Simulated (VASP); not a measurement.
These are PBEsol GGA, VASP's PBE PAW potentials (set 64) (plane waves; VASP) values and carry that method's errors.

VASP ran on this input.

**POSCAR**
```
LiCl(110) slab
3.5793240
  1.0000001055   0.0000000000   0.0000000000
  0.0000000000   1.4142136553   0.0000000000
  0.0000000000   0.0000000000   7.1270829683
Li Cl
6 6
direct
  0.0000000000   0.0000000000   0.3352565412
  0.5000000000   0.5000000000   0.3861414441
  0.0000000000   0.0000000000   0.4694120251
  0.5000000000   0.5000000000   0.5305879749
  0.0000000000   0.0000000000   0.6138585559
  0.5000000000   0.5000000000   0.6647434588
  0.5000000000   0.0000000000   0.3949848977
  0.0000000000   0.5000000000   0.3224133266
  0.5000000000   0.0000000000   0.5360996684
  0.0000000000   0.5000000000   0.4639003316
  0.5000000000   0.0000000000   0.6775866734
  0.0000000000   0.5000000000   0.6050151023
```

**INCAR**
```
! general
SYSTEM  =  LiCl(110) slab
PREC    =  Normal
ENCUT   =  450   ! plane-wave cut-off (eV)
LREAL   =  .FALSE.   ! projection in real space or not
LASPH   =  .TRUE.   ! aspherical one-centre terms

! electronic loop
EDIFF   =  1E-6   ! SCF stop (eV)
NELM    =  100   ! most electronic steps
NELMIN  =  4
ALGO    =  Normal   ! blocked Davidson

! smearing
ISMEAR  =  0
SIGMA   =  0.05   ! width (eV)

! functional
GGA     =  PS

! output
LWAVE   =  .FALSE.
LCHARG  =  .FALSE.
LORBIT  =  11   ! lm-projected
LVHAR   =  .TRUE.

! other
LDIPOL  =  .TRUE.
IDIPOL  =  3
DIPOL   =  0.5 0.5 0.5
```

KPOINTS:
```
Regular mesh
0
G
6 4 1
0 0 0
```

POTCAR, in this order: Li_sv Cl (PBE.64 set). Program: vasp_std. Read from the step before: WAVECAR.

Output

OSZICAR:
```
       N       E                     dE             d eps       ncg     rms          rms(c)
DAV:   1    -0.450419163851E+02   -0.45042E+02   -0.29496E-05  1128   0.350E-02    0.950E-03
DAV:   2    -0.450419155139E+02    0.87120E-06   -0.97271E-06  1240   0.128E-02    0.321E-03
DAV:   3    -0.450419145764E+02    0.93748E-06   -0.13614E-06   835   0.671E-03    0.159E-03
DAV:   4    -0.450419140948E+02    0.48156E-06   -0.11415E-06   819   0.618E-03
   1 F= -.45041914E+02 E0= -.45041914E+02  d E =-.440393E-27
```

File OUTCAR:
```
------------------------ aborting loop because EDIFF is reached ----------------------------------------
  FORCE on cell =-STRESS in cart. coord.  units (eV):
  Direction    XX          YY          ZZ          XY          YZ          ZX
  --------------------------------------------------------------------------------------
  Total        1.2420678     -3.6989353     -0.5753505      0.0000000      0.0000000      0.0000000
  in kB        4.3055236    -12.8220478     -1.9944040      0.0000000      0.0000000      0.0000000
  external PRESSURE =      -3.5036428 kB  Pullay stress =       0.0000000 kB
  volume of cell :      462.20
      direct lattice vectors                 reciprocal lattice vectors
     3.579324378  0.000000000  0.000000000     0.279382334  0.000000000  0.000000000
     0.000000000  5.061928878  0.000000000     0.000000000  0.197553151  0.000000000
     0.000000000  0.000000000 25.510139118     0.000000000  0.000000000  0.039200100
 POSITION                                       TOTAL-FORCE (eV/Angst)
 -----------------------------------------------------------------------------------
      0.00000      0.00000      8.55244         0.000000      0.000000     -0.002059
      1.78966      2.53096      9.85052         0.000000      0.000000      0.012720
      0.00000      0.00000     11.97477         0.000000      0.000000      0.014971
      1.78966      2.53096     13.53537         0.000000      0.000000     -0.014971
      0.00000      0.00000     15.65962         0.000000      0.000000     -0.012720
      1.78966      2.53096     16.95770         0.000000      0.000000      0.002059
      1.78966      0.00000     10.07612         0.000000      0.000000     -0.013146
      0.00000      2.53096      8.22481         0.000000      0.000000     -0.003589
      1.78966      0.00000     13.67598         0.000000      0.000000     -0.006759
      0.00000      2.53096     11.83416         0.000000      0.000000      0.006759
      1.78966      0.00000     17.28533         0.000000      0.000000      0.003589
      0.00000      2.53096     15.43402         0.000000      0.000000      0.013146
 -----------------------------------------------------------------------------------
    total drift:                                0.000000      0.000000      0.000000
  FREE ENERGIE OF THE ION-ELECTRON SYSTEM (eV)
  ---------------------------------------------------
  free  energy   TOTEN  =       -45.0419140948 eV

  energy  without entropy=      -45.0419140948  energy(sigma->0) =      -45.04191409

 total charge

# of ion       s       p       d       tot
------------------------------------------
    1        2.009   0.041   0.000   2.049
    2        2.009   0.042   0.000   2.051
    3        2.007   0.040   0.000   2.048
    4        2.007   0.040   0.000   2.048
    5        2.009   0.042   0.000   2.051
    6        2.009   0.041   0.000   2.049
    7        1.579   3.577   0.000   5.156
    8        1.578   3.549   0.000   5.128
    9        1.579   3.563   0.000   5.143
   10        1.579   3.563   0.000   5.143
   11        1.578   3.549   0.000   5.128
   12        1.579   3.577   0.000   5.156
--------------------------------------------------
tot         21.524  21.625   0.000  43.149
```
(Selected blocks of OUTCAR.)

File OUTCAR:
```
 val. band max:       -3.3600025053   @ k =   0.0000   0.0000   0.0000

 cond. band min:       1.8409848806   @ k =   0.0000   0.0000   0.0000


 Fermi energy:        -2.9828559118

 k-point     1 :       0.0000    0.0000    0.0000
  band No.  band energies     occupation
      1     -46.9874      2.00000
      2     -46.9874      2.00000
      3     -46.5314      2.00000
      4     -46.5279      2.00000
      5     -46.2469      2.00000
      6     -46.2469      2.00000
      7     -17.2423      2.00000
      8     -17.1090      2.00000
      9     -16.6405      2.00000
     10     -16.3372      2.00000
     11     -16.0193      2.00000
     12     -16.0187      2.00000
     13      -6.7053      2.00000
     14      -6.2977      2.00000
     15      -5.9072      2.00000
     16      -5.7203      2.00000
     17      -5.5027      2.00000
     18      -5.3543      2.00000
     19      -4.9047      2.00000
     20      -4.9010      2.00000
     21      -4.7215      2.00000
     22      -4.6761      2.00000
     23      -4.2397      2.00000
     24      -4.1756      2.00000
     25      -4.1220      2.00000
     26      -3.8987      2.00000
     27      -3.8398      2.00000
     28      -3.6922      2.00000
     29      -3.3603      2.00000
     30      -3.3600      2.00000
     31       1.8410      0.00000
     32       1.9448      0.00000
     33       3.1965      0.00000
     34       3.4513      0.00000
     35       3.6485      0.00000
     36       3.9832      0.00000
     37       4.2055      0.00000

 k-point     2 :       0.1667    0.0000    0.0000
  band No.  band energies     occupation
      1     -46.9871      2.00000
      2     -46.9871      2.00000
      3     -46.5309      2.00000
      4     -46.5278      2.00000
      5     -46.2466      2.00000
      6     -46.2466      2.00000
      7     -17.1542      2.00000
      8     -17.0328      2.00000
      9     -16.5848      2.00000
     10     -16.3230      2.00000
     11     -15.9778      2.00000
...
```

At this cut-off the stress carries a Pulay error, which pulls relaxed volumes low.

The cell is a thin slab with vacuum, built from LiCl (rock salt): (110) face.
